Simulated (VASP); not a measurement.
Computed with PBEsol GGA, VASP's PBE PAW potentials (set 64) (plane waves; VASP 6.6.1).

VASP input:

**KPOINTS**
```
Automatic mesh
0
Gamma
8 8 5
0 0 0
```

### POSCAR
```
PtS2
1
    1.7829133649    -3.0880966056    -0.0000000000
    1.7829133649     3.0880966056     0.0000000000
    0.0000000000     0.0000000000     4.8232578439
Pt S
1 2
Direct
  1.0000000000   1.0000000000   1.0000000000
  0.3333330000   0.6666670000   0.2483770505
  0.6666670000   0.3333330000   0.7516229495
```

**INCAR**
```
ISIF  =  2
ENCUT  =  400   # plane-wave cut-off (eV)
ALGO  =  Normal   # blocked Davidson
LORBIT  =  11
LREAL  =  .FALSE.   # projection in real space or not
GGA  =  PS
NELM  =  100   # most electronic steps
ISMEAR  =  -5   # tetrahedra, Bloechl
LASPH  =  .TRUE.   # aspherical one-centre terms
NEDOS  =  601   # DOS grid
PREC  =  Accurate
LCHARG  =  .TRUE.
EDIFF  =  1E-7   # SCF stop (eV)
LWAVE  =  .FALSE.
SYSTEM  =  PtS2
LMAXMIX  =  6
```

POTCAR, in this order: Pt S (PBE.64 set). Program: vasp_std.

Output

### OSZICAR
```
       N       E                     dE             d eps       ncg     rms          rms(c)
DAV:   1     0.961989295880E+02    0.96199E+02   -0.91206E+03  1248   0.105E+03
DAV:   2    -0.141122232408E+02   -0.11031E+03   -0.10832E+03  1550   0.224E+02
DAV:   3    -0.182969731646E+02   -0.41847E+01   -0.41641E+01  1445   0.475E+01
DAV:   4    -0.183413006413E+02   -0.44327E-01   -0.44318E-01  1571   0.543E+00
DAV:   5    -0.183420185379E+02   -0.71790E-03   -0.71789E-03  1550   0.656E-01    0.190E+01
DAV:   6    -0.172615499066E+02    0.10805E+01   -0.78492E+00  1228   0.286E+01    0.122E+01
DAV:   7    -0.170303040475E+02    0.23125E+00   -0.13351E+00  1221   0.127E+01    0.569E+00
DAV:   8    -0.170038721840E+02    0.26432E-01   -0.91660E-02  1396   0.221E+00    0.131E+00
DAV:   9    -0.169984362707E+02    0.54359E-02   -0.13385E-02  1403   0.129E+00    0.274E-01
DAV:  10    -0.169985141481E+02   -0.77877E-04   -0.18844E-03  1459   0.314E-01    0.804E-02
DAV:  11    -0.169985298749E+02   -0.15727E-04   -0.48519E-05  1529   0.632E-02    0.429E-02
DAV:  12    -0.169985294082E+02    0.46673E-06   -0.59978E-06  1487   0.254E-02    0.141E-02
DAV:  13    -0.169985296603E+02   -0.25210E-06   -0.16906E-06  1494   0.103E-02    0.402E-03
DAV:  14    -0.169985296885E+02   -0.28193E-07   -0.59089E-08   992   0.214E-03
   1 F= -.16998530E+02 E0= -.16998530E+02  d E =0.000000E+00
```

### OUTCAR
```
------------------------ aborting loop because EDIFF is reached ----------------------------------------
  FORCE on cell =-STRESS in cart. coord.  units (eV):
  Direction    XX          YY          ZZ          XY          YZ          ZX
  --------------------------------------------------------------------------------------
  Total        0.0098970      0.0098970     -0.0227346      0.0000000      0.0000000     -0.0000000
  in kB        0.2985548      0.2985548     -0.6858144      0.0000000      0.0000000     -0.0000000
  external PRESSURE =      -0.0295683 kB  Pullay stress =       0.0000000 kB
  volume of cell :       53.11
      direct lattice vectors                 reciprocal lattice vectors
     1.782913365 -3.088096606  0.000000000     0.280439874 -0.161912033  0.000000000
     1.782913365  3.088096606  0.000000000     0.280439874  0.161912033  0.000000000
     0.000000000  0.000000000  4.823257844     0.000000000  0.000000000  0.207328746
 POSITION                                       TOTAL-FORCE (eV/Angst)
 -----------------------------------------------------------------------------------
      0.00000      0.00000      0.00000         0.000000      0.000000      0.000000
      1.78291      1.02937      1.19799         0.000000     -0.000000      0.011701
      1.78291     -1.02937      3.62527        -0.000000      0.000000     -0.011701
 -----------------------------------------------------------------------------------
    total drift:                               -0.000000     -0.000000      0.000000
  FREE ENERGIE OF THE ION-ELECTRON SYSTEM (eV)
  ---------------------------------------------------
  free  energy   TOTEN  =       -16.9985296885 eV

  energy  without entropy=      -16.9985296885  energy(sigma->0) =      -16.99852969

 total charge

# of ion       s       p       d       tot
------------------------------------------
    1        0.699   0.796   7.994   9.489
    2        1.358   2.248   0.000   3.606
    3        1.358   2.248   0.000   3.606
--------------------------------------------------
tot          3.416   5.291   7.994  16.701
```
(Selected blocks of OUTCAR.)

**OUTCAR**
```
 val. band max:        7.3705153297   @ k =   0.0000   0.0000   0.0000

 cond. band min:       7.8263095011   @ k =  -0.1250   0.3750   0.2000


 Fermi energy:         7.4126305428

 k-point     1 :       0.0000    0.0000    0.0000
  band No.  band energies     occupation
      1      -8.3614      2.00000
      2      -5.0916      2.00000
      3      -0.0436      2.00000
      4       0.3649      2.00000
      5       0.3649      2.00000
      6       3.2370      2.00000
      7       3.2370      2.00000
      8       5.0747      2.00000
      9       5.9634      2.00000
     10       5.9634      2.00000
     11       7.3705      2.00000
     12       8.9829      0.00000
     13       8.9829      0.00000
     14      11.2996      0.00000
     15      12.4792      0.00000

 k-point     2 :       0.1250    0.0000    0.0000
  band No.  band energies     occupation
      1      -8.1622      2.00000
      2      -5.2167      2.00000
      3       0.1678      2.00000
      4       0.4945      2.00000
      5       0.5515      2.00000
      6       2.9296      2.00000
      7       3.0935      2.00000
      8       4.5882      2.00000
      9       5.7819      2.00000
     10       5.9078      2.00000
     11       7.0792      2.00000
     12       8.6838      0.00000
     13       8.9684      0.00000
     14      12.2664      0.00000
     15      13.2083      0.00000

 k-point     3 :       0.2500    0.0000    0.0000
  band No.  band energies     occupation
      1      -7.6121      2.00000
      2      -5.5089      2.00000
      3       0.6431      2.00000
      4       0.8066      2.00000
      5       1.0818      2.00000
      6       1.9462      2.00000
      7       2.9046      2.00000
      8       3.9480      2.00000
      9       5.4188      2.00000
     10       5.4825      2.00000
     11       6.1179      2.00000
     12       8.7356      0.00000
     13       9.1947      0.00000
     14      12.5659      0.00000
     15      14.3301      0.00000
...
```

Without a dispersion term in the relaxation, distances and binding between the weakly bound layers, chains or molecules are unreliable, and so is what depends on them. Unless said otherwise, spin-orbit coupling is left out, though it shifts the bands of the heavy elements here.

The compound is PtS2 in the 1T layered structure. It was relaxed first. The band edges printed above are the extremes on the 8×8×5 k-mesh only. The band extrema can lie between its points, so the gap read from them is too wide.
